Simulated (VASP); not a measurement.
A cell of Tm (hcp) near equilibrium:

```yaml
crystal:
  lattice:
    - [1.77946, -3.08211, 0.00000]
    - [1.77946, 3.08211, 0.00000]
    - [0.00000, 0.00000, 5.52231]
  atoms:
    - { symbol: Tm, position: [0.33333, 0.66667, 0.25000] }
    - { symbol: Tm, position: [0.66667, 0.33333, 0.75000] }
```

These are PBE GGA, VASP's PBE PAW potentials (set 64) (plane waves; VASP) values and carry that method's errors.

The 4f electrons are frozen in the core of the lanthanide potential, so the 4f levels and their magnetism are missing.

| run | ΔE (meV/atom) | σxx | σyy | σzz | largest shear component, with its sign (GPa) | largest force (eV/Å) |
|---|---|---|---|---|---|---|
| as it is | 0.0 | 0.11 | 0.11 | 0.00 | 0.00 | 0.000 |
| after one change | 4.2 | 2.13 | 0.61 | 0.46 | 0.00 | 0.022 |
Stress is in GPa, positive when the cell is compressed.

Problem. Which change was made?
(A) uniaxial strain of -3.0 % along y
(B) uniaxial strain of -2.0 % along x
(C) isotropic strain of -4.0 %
(D) uniaxial strain of -0.5 % along x

Solution. B, uniaxial strain of -2.0 % along x

The crystal is elemental Tm, a metal, in the hcp structure.
